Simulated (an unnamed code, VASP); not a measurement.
# Zn2SeS in two plane-wave programs, part 2 of 2

Aim: how closely do two programs agree when they are given the same cell, functional and k mesh? Of the first pair: The structure shown is the start of the unnamed-code relaxation below; VASP solves that cell, so the two are compared at the walk's first step.

VASP 6.6.1 and the unnamed code.

So far: Set-up; the unnamed code: relaxation, LDA.

## Step 3: VASP: single point, LDA, start cell, pair 1

Level of this step: LDA; plane waves and PAW (Zn, S, Se) (VASP).

The same cell, functional (in two slightly different forms), mesh and smearing now go to VASP, with its own data sets.

Lines of VASP's logs that name or quote its potential files are left out.

Input file INCAR:

```
SYSTEM = Zn2SeS
PREC = Accurate
ENCUT = 400
EDIFF = 1E-06
NELM = 120
ISMEAR = -1
SIGMA = 0.02
LREAL = .FALSE.
ALGO = Normal
GGA = PW92
NBANDS = 89
LORBIT = 11
LWAVE = .FALSE.
LCHARG = .FALSE.
ISIF = 2
LASPH = .TRUE.
GGA_COMPAT = .FALSE.
EFERMI = MIDGAP
KPAR = 4
```

Input file POSCAR:

```
Zn2SeS
1.0
    3.9610000000      0.0000000000      0.0000000000
    0.0000000000      3.9610000000      0.0000000000
    0.0000000000      0.0000000000     21.8532400000
Zn S Se
8 4 4
Direct
    0.0000000000      0.0000000000      0.0000000229
    0.5000000000      0.5000000000      0.1186673235
    0.0000000000      0.0000000000      0.2373346241
    0.5000000000      0.5000000000      0.3560019247
    0.0000000000      0.0000000000      0.4746692253
    0.5000000000      0.5000000000      0.6060019247
    0.0000000000      0.0000000000      0.7373346241
    0.5000000000      0.5000000000      0.8686673235
    0.5000000000      0.0000000000      0.0593336732
    0.0000000000      0.5000000000      0.1780009738
    0.5000000000      0.0000000000      0.2966682744
    0.0000000000      0.5000000000      0.4153355750
    0.5000000000      0.0000000000      0.5403355750
    0.0000000000      0.5000000000      0.6716682744
    0.5000000000      0.0000000000      0.8030009738
    0.0000000000      0.5000000000      0.9343336732
```

Input file KPOINTS:

```
Automatic mesh
0
Gamma
6 6 2
0 0 0
```

PAW data sets: Zn, S and Se (LDA family, release 64).

Launch:

```bash
$ mpirun -np 4 vasp_std
```

Numbers of over 12 decimals in the logs are rounded to 6 here.

What it wrote:

```text
[banner, memory and clock lines left out]
running    4 mpi-ranks, on    1 nodes
 distrk:  each k-point on    1 cores,    4 groups
 distr:  one band on    1 cores,    1 groups

 POSCAR found type information on POSCAR ZnS Se
 POSCAR found :  3 types and      16 ions
|                                                                             |
|               ----> ADVICE to this user running VASP <----                  |
|                                                                             |
|     You enforced a specific xc type in the INCAR file but a different       |
|     [... a line on the potential file left out ...]
|     I HOPE YOU KNOW WHAT YOU ARE DOING!                                     |
|                                                                             |

 LDA part: xc-table for (Slater(with rela. corr.)+PW92), standard interpolation
 POSCAR, INCAR and KPOINTS ok, starting setup
 FFT: planning ... GRIDC
 FFT: planning ... GRID_SOFT
 FFT: planning ... GRID
 WAVECAR not read
 entering main loop
       N       E                     dE             d eps       ncg     rms          rms(c)
DAV:   1     0.113610077370E+04    0.11361E+04   -0.54649E+04  3560   0.159E+03
DAV:   2     0.120637371809E+03   -0.10155E+04   -0.96829E+03  3560   0.405E+02
DAV:   3    -0.541354104164E+02   -0.17477E+03   -0.16991E+03  3924   0.156E+02
DAV:   4    -0.645788032805E+02   -0.10443E+02   -0.10364E+02  4128   0.387E+01
DAV:   5    -0.647743405929E+02   -0.19554E+00   -0.19512E+00  4064   0.531E+00    0.163E+01
DAV:   6    -0.618808340533E+02    0.28935E+01   -0.62774E+00  5165   0.387E+01    0.123E+01
DAV:   7    -0.619619562912E+02   -0.81122E-01   -0.70838E+00  3984   0.778E+00    0.386E+00
DAV:   8    -0.618362882752E+02    0.12567E+00   -0.43121E-01  4343   0.411E+00    0.120E+00
DAV:   9    -0.618269857785E+02    0.93025E-02   -0.14194E-01  4503   0.237E+00    0.436E-01
DAV:  10    -0.618268486178E+02    0.13716E-03   -0.62984E-03  4320   0.966E-01    0.272E-01
DAV:  11    -0.618269249326E+02   -0.76315E-04   -0.13540E-03  5120   0.347E-01    0.147E-01
DAV:  12    -0.618269739169E+02   -0.48984E-04   -0.31735E-04  4616   0.196E-01    0.671E-02
DAV:  13    -0.618269599474E+02    0.13969E-04   -0.86771E-05  4456   0.140E-01    0.201E-02
DAV:  14    -0.618269599715E+02   -0.24065E-07   -0.22163E-05  4216   0.310E-02    0.111E-02
DAV:  15    -0.618269600661E+02   -0.94653E-07   -0.43506E-06  3088   0.110E-02
   1 F= -.61826960E+02 E0= -.61826960E+02  d E =-.408925E-15
```

OUTCAR, selected parts (step 3):

```text
ion  position               nearest neighbor table
   1  0.000  0.000  0.000-   9 2.37   9 2.37  16 2.45  16 2.45
   2  0.500  0.500  0.119-   9 2.37   9 2.37  10 2.37  10 2.37
   3  0.000  0.000  0.237-  10 2.37  11 2.37  10 2.37  11 2.37
   4  0.500  0.500  0.356-  12 2.37  12 2.37  11 2.37  11 2.37
   5  0.000  0.000  0.475-  12 2.37  12 2.37  13 2.45  13 2.45
   6  0.500  0.500  0.606-  14 2.45  14 2.45  13 2.45  13 2.45
   7  0.000  0.000  0.737-  14 2.45  15 2.45  14 2.45  15 2.45
   8  0.500  0.500  0.869-  15 2.45  15 2.45  16 2.45  16 2.45
   9  0.500  0.000  0.059-   2 2.37   2 2.37   1 2.37   1 2.37
  10  0.000  0.500  0.178-   3 2.37   3 2.37   2 2.37   2 2.37
  11  0.500  0.000  0.297-   3 2.37   3 2.37   4 2.37   4 2.37
  12  0.000  0.500  0.415-   4 2.37   5 2.37   5 2.37   4 2.37
  13  0.500  0.000  0.540-   5 2.45   6 2.45   6 2.45   5 2.45
  14  0.000  0.500  0.672-   6 2.45   6 2.45   7 2.45   7 2.45
  15  0.500  0.000  0.803-   8 2.45   8 2.45   7 2.45   7 2.45
  16  0.000  0.500  0.934-   1 2.45   1 2.45   8 2.45   8 2.45

  LATTYP: Found a simple tetragonal cell.
 ALAT       =     3.9610000000
 C/A-ratio  =     5.5171017420

 Subroutine GETGRP returns: Found  8 space group operations
 (whereof  4 operations were pure point group operations)

The static configuration has the point symmetry C_2v.
 The point group associated with its full space group is D_2d.

 Found     20 irreducible k-points:

   k-points           NKPTS =     20   k-points in BZ     NKDIM =     20   number of bands    NBANDS=     89

   dimension x,y,z NGX =    28 NGY =   28 NGZ =  144
   dimension x,y,z NGXF=    56 NGYF=   56 NGZF=  288

   ENCUT  =  400.0 eV  29.40 Ry    5.42 a.u.   6.46  6.46 35.64*2*pi/ulx,y,z

   NELECT =     144.0000    total number of electrons

 k-points in reciprocal lattice and weights: Automatic mesh
   0.00000000  0.00000000  0.00000000       0.014
   0.16666667  0.00000000  0.00000000       0.056
   0.33333333  0.00000000  0.00000000       0.056
   0.50000000  0.00000000  0.00000000       0.028
   0.16666667  0.16666667  0.00000000       0.056
   0.33333333  0.16666667  0.00000000       0.111
   0.50000000  0.16666667  0.00000000       0.056
   0.33333333  0.33333333  0.00000000       0.056
   0.50000000  0.33333333  0.00000000       0.056
[...]
0.50000000  0.33333333  0.50000000       0.056
   0.50000000  0.50000000  0.50000000       0.014

 average (electrostatic) potential at core
       1 -37.9287       2 -37.9410       3 -37.9387       4 -37.9410       5 -37.9287
       6 -37.9124       7 -37.9153       8 -37.9125       9 -89.6840      10 -89.6698
      11 -89.6698      12 -89.6840      13 -61.8720      14 -61.8879      15 -61.8880
      16 -61.8721

 E-fermi :   2.3689

 k-point     1 :       0.0000    0.0000    0.0000
  band No.  band energies     occupation
    ...
     68       1.2470      2.00000
     69       1.2470      2.00000
     70       1.6545      2.00000
     71       1.7132      2.00000
     72       1.7132      2.00000
     73       3.0245      0.00000
     74       4.3982      0.00000
     75       4.4199      0.00000
     76       4.5553      0.00000
     77       4.7547      0.00000
    ...

 k-point     2 :       0.1667    0.0000    0.0000
  band No.  band energies     occupation
    ...
     68       1.2117      2.00000
     69       1.2411      2.00000
     70       1.3300      2.00000
     71       1.3681      2.00000
     72       1.6458      2.00000
     73       4.1452      0.00000
     74       4.4820      0.00000
     75       4.5007      0.00000
     76       4.8903      0.00000
     77       5.1707      0.00000
    ...

 k-point     3 :       0.3333    0.0000    0.0000
  band No.  band energies     occupation
    ...
     68       0.8876      2.00000
     69       0.8898      2.00000
     70       0.8943      2.00000
     71       1.1723      2.00000
     72       1.4114      2.00000
     73       4.5442      0.00000
     74       4.5714      0.00000
     75       4.7401      0.00000
     76       4.7550      0.00000
     77       5.2833      0.00000
    ...

  Total      -10.5417294    -10.5417294     -8.4665016      0.0000000      0.0000000      0.0000000
  in kB      -49.2602858    -49.2602858    -39.5629856      0.0000000      0.0000000      0.0000000
  external PRESSURE =     -46.0278524 kB  Pullay stress =       0.0000000 kB

  energy-cutoff  :      400.00
  volume of cell :      342.87
      direct lattice vectors                 reciprocal lattice vectors
     3.961000000  0.000000000  0.000000000     0.252461500  0.000000000  0.000000000
     0.000000000  3.961000000  0.000000000     0.000000000  0.252461500  0.000000000
     0.000000000  0.000000000 21.853240000     0.000000000  0.000000000  0.045759805

 POSITION                                       TOTAL-FORCE (eV/Angst)
 -----------------------------------------------------------------------------------
      0.00000      0.00000      0.00000         0.000000      0.000000      0.049615
      1.98050      1.98050      2.59327         0.000000      0.000000      0.013978
      0.00000      0.00000      5.18653         0.000000      0.000000     -0.000000
      1.98050      1.98050      7.77980         0.000000      0.000000     -0.013978
      0.00000      0.00000     10.37306         0.000000      0.000000     -0.049615
      1.98050      1.98050     13.24311         0.000000      0.000000     -0.014827
      0.00000      0.00000     16.11315         0.000000      0.000000     -0.000000
      1.98050      1.98050     18.98320         0.000000      0.000000      0.014827
      1.98050      0.00000      1.29663         0.000000      0.000000      0.015287
      0.00000      1.98050      3.88990         0.000000      0.000000      0.000132
      1.98050      0.00000      6.48316         0.000000      0.000000     -0.000132
      0.00000      1.98050      9.07643         0.000000      0.000000     -0.015287
      1.98050      0.00000     11.80808         0.000000      0.000000     -0.002295
      0.00000      1.98050     14.67813         0.000000      0.000000     -0.000787
      1.98050      0.00000     17.54817         0.000000      0.000000      0.000787
      0.00000      1.98050     20.41822         0.000000      0.000000      0.002295
 -----------------------------------------------------------------------------------
    total drift:                                0.000000      0.000000     -0.000974

  FREE ENERGIE OF THE ION-ELECTRON SYSTEM (eV)
  ---------------------------------------------------
  free  energy   TOTEN  =       -61.8269600661 eV

  energy  without entropy=      -61.8269600661  energy(sigma->0) =      -61.82696007

 total charge
# of ion       s       p       d       tot
------------------------------------------
    1        0.537   0.460   9.789  10.785
    2        0.525   0.457   9.793  10.776
    3        0.525   0.457   9.793  10.775
    4        0.525   0.457   9.793  10.776
    5        0.537   0.460   9.789  10.785
    6        0.548   0.462   9.784  10.794
    7        0.548   0.462   9.784  10.795
    8        0.548   0.462   9.784  10.794
    9        1.317   2.391   0.000   3.709
   10        1.317   2.394   0.000   3.711
   11        1.317   2.394   0.000   3.711
   12        1.317   2.391   0.000   3.709
   13        1.441   2.421   0.031   3.892
   14        1.442   2.418   0.031   3.891
   15        1.442   2.418   0.031   3.891
   16        1.441   2.421   0.031   3.892
--------------------------------------------------
tot         15.327  22.924  78.433 116.684

[... 3 further parts left out ...]
```

The run ends at a pressure of -4.60 GPa, with forces up to 0.050 eV/Å.

## Step 4: Side by side

Known differences besides the potentials themselves: the data sets hold 184 valence electrons in the unnamed code (on its PAW soft_1 files) and 144 in VASP; the cutoff is 420 eV in the unnamed code and 400 eV in VASP; VASP's log shows a relativistic correction to its local exchange, the unnamed code's none. Total energies have different zeros and are not compared.

The largest component of a force difference here is 8 meV/Å.

## Step 5: unnamed code: relaxation, LDA

This run makes the geometry at which the two programs are then compared. The cell compared in this pair holds 327.25 Å³, against 342.87 Å³ for the pair before.

The structure compared here is the end of the unnamed-code relaxation.

This is the run of step 2 again, met here at its other cell.

## Step 6: VASP: single point, LDA, cell relaxed in part, pair 2

The same cell, functional (in two slightly different forms), mesh and smearing now go to VASP, with its own data sets.

INCAR: that of step 3 with these lines changed.

```diff
@@ -2,3 +2,3 @@
 PREC = Accurate
-ENCUT = 400
+ENCUT = 500
 EDIFF = 1E-06
```

Input file POSCAR:

```
Zn2SeS
1.0
    3.9610000562      0.0000000000      0.0000000000
    0.0000000000      3.9610000562      0.0000000000
    0.0000000000      0.0000000000     20.8575895316
Zn S Se
8 4 4
Direct
    0.0000000000      0.0000000000      0.0019616437
    0.5000000000      0.5000000000      0.1198014841
    0.0000000000      0.0000000000      0.2373346012
    0.5000000000      0.5000000000      0.3548677183
    0.0000000000      0.0000000000      0.4727075587
    0.5000000000      0.5000000000      0.6049212743
    0.0000000000      0.0000000000      0.7373346012
    0.5000000000      0.5000000000      0.8697479281
    0.5000000000      0.0000000000      0.0609008277
    0.0000000000      0.5000000000      0.1785574020
    0.5000000000      0.0000000000      0.2961118004
    0.0000000000      0.5000000000      0.4137683747
    0.5000000000      0.0000000000      0.5388700533
    0.0000000000      0.5000000000      0.6711336082
    0.5000000000      0.0000000000      0.8035355942
    0.0000000000      0.5000000000      0.9357991491
```

KPOINTS is that of step 3.

Launch:

```bash
$ mpirun -np 4 vasp_std
```

What it wrote:

```text
[banner, memory and clock lines left out]
running    4 mpi-ranks, on    1 nodes
[...]
[... a notice as in an earlier step ...]

 LDA part: xc-table for (Slater(with rela. corr.)+PW92), standard interpolation
 POSCAR, INCAR and KPOINTS ok, starting setup
[...]
entering main loop
       N       E                     dE             d eps       ncg     rms          rms(c)
DAV:   1     0.128538917894E+04    0.12854E+04   -0.62171E+04  3560   0.188E+03
DAV:   2     0.155111246066E+03   -0.11303E+04   -0.10787E+04  3560   0.468E+02
DAV:   3    -0.508524728467E+02   -0.20596E+03   -0.19893E+03  3939   0.175E+02
DAV:   4    -0.647432619117E+02   -0.13891E+02   -0.13781E+02  4128   0.455E+01
[...]
DAV:  14    -0.620077916516E+02   -0.65560E-06   -0.22224E-05  4024   0.278E-02    0.185E-02
DAV:  15    -0.620077903192E+02    0.13324E-05   -0.51449E-06  3928   0.319E-02    0.852E-03
DAV:  16    -0.620077904529E+02   -0.13372E-06   -0.25673E-06  2296   0.147E-02
   1 F= -.62007790E+02 E0= -.62007790E+02  d E =-.730685E-17
```

OUTCAR, selected parts (step 6):

```text
  Total       -4.6853523     -4.6853523      0.5028799      0.0000000      0.0000000      0.0000000
  in kB      -22.9392397    -22.9392397      2.4620736      0.0000000      0.0000000      0.0000000
  external PRESSURE =     -14.4721353 kB  Pullay stress =       0.0000000 kB

 POSITION                                       TOTAL-FORCE (eV/Angst)
 -----------------------------------------------------------------------------------
      0.00000      0.00000      0.04092         0.000000      0.000000      0.010118
      1.98050      1.98050      2.49877         0.000000      0.000000      0.000805
      0.00000      0.00000      4.95023         0.000000      0.000000      0.000000
      1.98050      1.98050      7.40169         0.000000      0.000000     -0.000805
      0.00000      0.00000      9.85954         0.000000      0.000000     -0.010118
      1.98050      1.98050     12.61720         0.000000      0.000000     -0.000761
      0.00000      0.00000     15.37902         0.000000      0.000000      0.000000
      1.98050      1.98050     18.14085         0.000000      0.000000      0.000761
      1.98050      0.00000      1.27024         0.000000      0.000000      0.001508
      0.00000      1.98050      3.72428         0.000000      0.000000     -0.000496
      1.98050      0.00000      6.17618         0.000000      0.000000      0.000496
      0.00000      1.98050      8.63021         0.000000      0.000000     -0.001508
      1.98050      0.00000     11.23953         0.000000      0.000000     -0.001994
      0.00000      1.98050     13.99823         0.000000      0.000000      0.000688
      1.98050      0.00000     16.75982         0.000000      0.000000     -0.000688
      0.00000      1.98050     19.51851         0.000000      0.000000      0.001994
 -----------------------------------------------------------------------------------
    total drift:                                0.000000      0.000000     -0.000106

  FREE ENERGIE OF THE ION-ELECTRON SYSTEM (eV)
  ---------------------------------------------------
  free  energy   TOTEN  =       -62.0077904529 eV

  energy  without entropy=      -62.0077904529  energy(sigma->0) =      -62.00779045

[... 1 part as in an earlier step ...]

[... 2 further parts left out ...]
[key lines of the parts left out:]
E-fermi :   2.9036
```

The run ends at a pressure of -1.45 GPa, with forces up to 0.010 eV/Å.

## Step 7: Side by side

What differs besides the data sets and the points named for the pairs above, as far as they apply: the data sets hold 184 valence electrons in the unnamed code (on its PAW soft_1 files) and 144 in VASP; the cutoff is 420 eV in the unnamed code and 500 eV in VASP; the unnamed code's pressure holds a Pulay correction, VASP's none. Total energies have different zeros and are not compared.

The two programs side by side:

```tsv
quantity	unnamed code	VASP	difference
pressure (GPa)	-1.71	-1.45	-0.26
gap on the k mesh (eV)	1.421	1.463	-0.042
```

The largest component of a force difference here is 9 meV/Å. A gap on the mesh is an upper bound, since the band edges may lie between its points.

## Step 8: Summary of results

| Property | Result |
| --- | --- |
| r.m.s. force difference (single point, LDA, start cell, pair 1) | 1.8 meV/Å |
| difference in gap on the k mesh (single point, LDA, cell relaxed in part, pair 2) | -0.042 eV |

What this shows: The difference in gap on the k mesh is -0.042 eV (single point, LDA, cell relaxed in part, pair 2), within the 0.08 eV picked in this series as the mark of a large difference. The data sets hold unlike numbers of valence electrons (184 in the unnamed code and 144 in VASP), so part of the differences may come from the potentials. Such differences can come from data sets, numerical settings and the points named under the comparisons, not from the functional's error against experiment.

[Lines on the potential files, build, host, timing and source positions are cut from VASP's logs without a mark.]

[Logs are printed without paths, hosts, clocks, repeated set-up lines and the standing remarks that a program may print on its own settings, such as how far it seeks lower states.]

[Hosts, paths, dates, database ids (printed as entryN), source tags and the programs' standing remarks are cut or masked in the printed files.]

[VASP runs that did not converge can be left out without a line of their own.]
